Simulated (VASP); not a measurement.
## Tl12H4C: single point with PBE+D3(BJ)

Tl12H4C, a slab with vacuum:

```
Tl C H
1.0
     6.92000    0.00000    0.00000
     3.46000    5.99290    0.00000
     0.00000    0.00000   17.53254
Tl C H
12 1 4
Direct
  0.00000 0.00000 0.05704
  0.50000 0.00000 0.05704
  0.00000 0.49999 0.05704
  0.50000 0.49999 0.05704
  0.85765 0.34781 0.23143
  0.38576 0.32674 0.25787
  0.79644 0.87308 0.22781
  0.29899 0.86608 0.23483
  0.13611 0.93888 0.39508
  0.67451 0.99615 0.43717
  0.10823 0.44292 0.41626
  0.59693 0.53700 0.39358
  0.86724 0.63150 0.62590
  0.84575 0.50163 0.59136
  0.86805 0.63508 0.68687
  0.04078 0.63280 0.61885
  0.77973 0.82141 0.60719
```

The cell was built by a generator and needn't be a form met in nature.

```json
{"Program": "VASP 6.6.1", "Task": "single point", "Functional": "PBE", "Dispersion": "D3(BJ)", "Potentials or basis": "VASP PAW PBE potentials, release 64 (Tl_d, C, H)", "Cutoff": "520 eV", "k mesh": "2 × 2 × 1", "Occupations": "fermi-dirac, width 0.05 eV", "Spin": "no spin polarisation"}
```

```
Largest force              : 4.564 eV/Å
Band gap on the k mesh     : none (metal or under the smearing width)
Dispersion energy per atom : -0.166 eV
```

Forces on the atoms (eV/Å):
```
Tl  -0.062 -0.002  0.164
Tl  -0.129 -0.014  0.117
Tl   0.015  0.050  0.043
Tl   0.052 -0.072  0.180
Tl   0.053  0.318 -0.035
Tl  -0.442  0.350 -0.383
Tl   0.267 -0.515  0.099
Tl   0.282 -0.244 -0.722
Tl  -0.138  0.458  0.545
Tl  -0.441  0.134 -0.158
Tl   0.205 -0.083 -0.019
Tl   0.342 -0.372  0.163
C    3.576  2.173 -1.822
H    1.022  1.427  0.996
H   -1.008 -0.406  0.941
H   -2.145 -1.275 -0.338
H   -1.449 -1.925  0.231
```

Levels at points of the mesh, in eV from the Fermi level:
```csv
k point,band 77,band 78,band 79,band 80,band 81,band 82,band 83,band 84,band 85,band 86
"(0.00, 0.00, 0.00)",-2.00,-1.94,-1.82,-1.70,-1.61,-1.54,-1.15,-0.92,-0.63,-0.38
"(0.50, 0.00, 0.00)",-0.88,-0.74,-0.38,-0.07,-0.04,0.04,0.38,0.83,0.97,1.20
"(0.50, 0.50, 0.00)",-0.95,-0.85,-0.28,-0.13,-0.02,0.05,0.44,0.72,1.02,1.24
"(0.00, 0.50, 0.00)",-1.03,-0.65,-0.35,-0.12,0.01,0.10,0.22,0.81,1.08,1.20
```

Wall time 7.5 min on 1 thread of Intel(R) Xeon(R) Platinum 8488C (Sapphire Rapids) (shared host), peak memory 0.88 GiB.

Caveat: the k mesh is coarse (spacing up to 0.52 Å⁻¹), so the values aren't converged. Spin-orbit coupling is left out, which matters for the levels of Tl.
